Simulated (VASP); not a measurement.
These are optB86b-vdW, VASP's PBE PAW potentials (set 64) (plane waves; VASP) values and carry that method's errors.

The input files of a VASP run:

INCAR:
```
SYSTEM = EuO
PREC = Accurate; ENCUT = 520; LREAL = .FALSE.
LASPH = .TRUE.
EDIFF = 1E-6; NELM = 100; ALGO = Normal
LMAXMIX = 6
ISMEAR = 0; SIGMA = 0.05
GGA = MK; LUSE_VDW = .TRUE.; AGGAC = 0.0
PARAM1 = 0.1234; PARAM2 = 1.0
IBRION = 2; NSW = 60; ISIF = 3
EDIFFG = -0.01
LWAVE = .FALSE.; LCHARG = .FALSE.
```

**POSCAR**
```
EuO
1
    0.0000000000     2.5700000000     2.5700000000
    2.5700000000     0.0000000000     2.5700000000
    2.5700000000     2.5700000000     0.0000000000
Eu O
1 1
Direct
  0.0000000000   0.0000000000   0.0000000000
  0.5000000000   0.5000000000   0.5000000000
```

KPOINTS:
```
Regular mesh
0
gamma
  8 8 8
```

POTCAR, in this order: Eu_2 O (PBE.64 set). Program: vasp_std.

The resulting files:

File OSZICAR:
```
       N       E                     dE             d eps       ncg     rms          rms(c)
DAV:   1     0.105258485001E+03    0.10526E+03   -0.63608E+03   654   0.121E+03
DAV:   2    -0.112220640600E+01   -0.10638E+03   -0.10022E+03   973   0.344E+02
DAV:   3    -0.111868958914E+02   -0.10065E+02   -0.99487E+01   987   0.100E+02
DAV:   4    -0.113477039164E+02   -0.16081E+00   -0.16043E+00  1002   0.113E+01
DAV:   5    -0.113488685057E+02   -0.11646E-02   -0.11643E-02   959   0.844E-01    0.137E+01
DAV:   6    -0.955925652240E+01    0.17896E+01   -0.13862E+01  1000   0.285E+01    0.141E+01
DAV:   7    -0.942670731715E+01    0.13255E+00   -0.72159E-01  1006   0.756E+00    0.834E+00
DAV:   8    -0.942943060813E+01   -0.27233E-02   -0.96163E-02   964   0.412E+00    0.672E-01
DAV:   9    -0.942888312415E+01    0.54748E-03   -0.29160E-03   849   0.578E-01    0.110E-01
DAV:  10    -0.942932377123E+01   -0.44065E-03   -0.65820E-04   938   0.302E-01    0.990E-02
DAV:  11    -0.942934293984E+01   -0.19169E-04   -0.63401E-05  1010   0.996E-02    0.271E-02
DAV:  12    -0.942934879229E+01   -0.58525E-05   -0.82963E-06   710   0.257E-02    0.209E-03
DAV:  13    -0.942934888426E+01   -0.91975E-07   -0.15085E-07   597   0.498E-03
   1 F= -.94293489E+01 E0= -.94293489E+01  d E =-.942935E+01
       N       E                     dE             d eps       ncg     rms          rms(c)
DAV:   1    -0.120630940879E+02   -0.26337E+01   -0.49703E+01   852   0.780E+01    0.178E+01
DAV:   2    -0.100357598721E+02    0.20273E+01   -0.14135E+01   944   0.292E+01    0.341E+00
DAV:   3    -0.966697839913E+01    0.36878E+00   -0.12140E+00   977   0.130E+01    0.299E+00
DAV:   4    -0.955029309003E+01    0.11669E+00   -0.27141E-01   971   0.809E+00    0.169E+00
DAV:   5    -0.954873908209E+01    0.15540E-02   -0.55791E-02   968   0.221E+00    0.371E-01
DAV:   6    -0.954709383357E+01    0.16452E-02   -0.11715E-02  1004   0.117E+00    0.577E-02
DAV:   7    -0.954711880892E+01   -0.24975E-04   -0.24424E-04   768   0.170E-01    0.293E-02
DAV:   8    -0.954712140760E+01   -0.25987E-05   -0.13389E-05   946   0.395E-02    0.112E-02
DAV:   9    -0.954712080287E+01    0.60473E-06   -0.88676E-07   421   0.897E-03
   2 F= -.95471208E+01 E0= -.95471208E+01  d E =-.117772E+00
       N       E                     dE             d eps       ncg     rms          rms(c)
DAV:   1    -0.982210713075E+01   -0.27499E+00   -0.45994E+00   877   0.231E+01    0.549E+00
DAV:   2    -0.962694267935E+01    0.19516E+00   -0.12607E+00   933   0.907E+00    0.111E+00
DAV:   3    -0.959587453230E+01    0.31068E-01   -0.12467E-01   957   0.415E+00    0.116E+00
DAV:   4    -0.958508117839E+01    0.10793E-01   -0.25236E-02   956   0.225E+00    0.421E-01
DAV:   5    -0.958502330083E+01    0.57878E-04   -0.86842E-04   848   0.303E-01    0.117E-01
DAV:   6    -0.958501863495E+01    0.46659E-05   -0.58316E-05   984   0.927E-02    0.137E-02
DAV:   7    -0.958501883944E+01   -0.20449E-06   -0.54667E-06   962   0.237E-02
   3 F= -.95850188E+01 E0= -.95850188E+01  d E =-.155670E+00
```

### OUTCAR
```
------------------------ aborting loop because EDIFF is reached ----------------------------------------
  FORCE on cell =-STRESS in cart. coord.  units (eV):
  Direction    XX          YY          ZZ          XY          YZ          ZX
  --------------------------------------------------------------------------------------
  Total        0.0027936      0.0027936      0.0027936     -0.0000000     -0.0000000     -0.0000000
  in kB        0.1490463      0.1490463      0.1490463     -0.0000000     -0.0000000     -0.0000000
  external PRESSURE =       0.1490463 kB  Pullay stress =       0.0000000 kB
  volume of cell :       30.03
      direct lattice vectors                 reciprocal lattice vectors
     0.000000000  2.467033655  2.467033655    -0.202672549  0.202672549  0.202672549
     2.467033655  0.000000000  2.467033655     0.202672549 -0.202672549  0.202672549
     2.467033655  2.467033655  0.000000000     0.202672549  0.202672549 -0.202672549
  FREE ENERGIE OF THE ION-ELECTRON SYSTEM (eV)
  ---------------------------------------------------
  free  energy   TOTEN  =        -9.5850188394 eV

  energy  without entropy=       -9.5850188394  energy(sigma->0) =       -9.58501884

 reached required accuracy - stopping structural energy minimisation
```
(Selected blocks of OUTCAR.)

### CONTCAR
```
EuO
   1.00000000000000
     0.0000000000000000    2.4670336548620648    2.4670336548620648
     2.4670336548620648    0.0000000000000000    2.4670336548620648
     2.4670336548620648    2.4670336548620648    0.0000000000000000
  Eu              O
     1     1
Direct
     0.0000000000000000    0.0000000000000000    0.0000000000000000
     0.5000000000000000    0.5000000000000000    0.5000000000000000
```

OUTCAR:
```
 val. band max:        1.5863934454   @ k =   0.5000   0.5000   0.0000

 cond. band min:       4.2275777284   @ k =   0.5000   0.5000   0.0000


 Fermi energy:         1.8297726581

 k-point     1 :       0.0000    0.0000    0.0000
  band No.  band energies     occupation
      1     -13.8010      2.00000
      2     -12.6516      2.00000
      3     -12.6516      2.00000
      4     -12.6516      2.00000
      5       1.4963      2.00000
      6       1.4963      2.00000
      7       1.4963      2.00000
      8       6.2298      0.00000
      9       7.6026      0.00000
     10       7.6026      0.00000
     11       7.6026      0.00000

 k-point     2 :       0.1250    0.0000    0.0000
  band No.  band energies     occupation
      1     -14.3775      2.00000
      2     -12.6701      2.00000
      3     -12.6701      2.00000
      4     -12.1431      2.00000
      5       0.9646      2.00000
      6       1.2174      2.00000
      7       1.2174      2.00000
      8       7.0409      0.00000
      9       7.4767      0.00000
     10       7.9743      0.00000
     11       7.9743      0.00000

 k-point     3 :       0.2500    0.0000    0.0000
  band No.  band energies     occupation
      1     -15.1958      2.00000
      2     -12.7139      2.00000
      3     -12.7139      2.00000
      4     -11.4882      2.00000
      5      -0.0196      2.00000
      6       0.6338      2.00000
      7       0.6338      2.00000
      8       7.5404      0.00000
      9       8.8277      0.00000
     10       8.9906      0.00000
     11       8.9906      0.00000

 k-point     4 :       0.3750    0.0000    0.0000
  band No.  band energies     occupation
      1     -15.7871      2.00000
      2     -12.7566      2.00000
      3     -12.7566      2.00000
      4     -11.0577      2.00000
      5      -0.8062      2.00000
      6       0.1380      2.00000
      7       0.1380      2.00000
      8       8.0314      0.00000
      9      10.2628      0.00000
...
```

The 4f electrons are frozen in the core of the lanthanide potential, so 4f levels, which can set the real gap, and their magnetism are missing. Energy and stress use the plane-wave basis of the starting cell.

The compound is EuO in the rock salt structure. This run relaxes it. Symmetry was kept, so distortions that lower it aren't found.
